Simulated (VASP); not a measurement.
Here is the system:

```
CELL_PARAMETERS angstrom
      0.00000     1.99062     1.99062
      1.99062     0.00000     1.99062
      1.99062     1.99062     0.00000
ATOMIC_POSITIONS crystal
  Al 0.00000 0.00000 0.00000
```

Computed with PBE GGA with D4 dispersion, VASP's PBE PAW potentials (set 64) (plane waves; VASP). Numerical set-up: 520 eV cut-off, 16×16×16 Γ-centred mesh, first-order Methfessel-Paxton smearing of 0.10 eV, potentials Al.

Q: The job: Al (fcc), 1 atom, PBE-D4, static run, 520 eV, 16×16×16 Γ-centred mesh. Roughly how much core time does it take on a busy server core?

A: About 30 core-seconds (one run on a shared machine, a rough figure). It had 145 irreducible k-points, 5 bands, up to 444 plane waves and 11 electronic steps.

The compound is Al in the fcc structure. It was relaxed first, which changed the volume by -5 %.
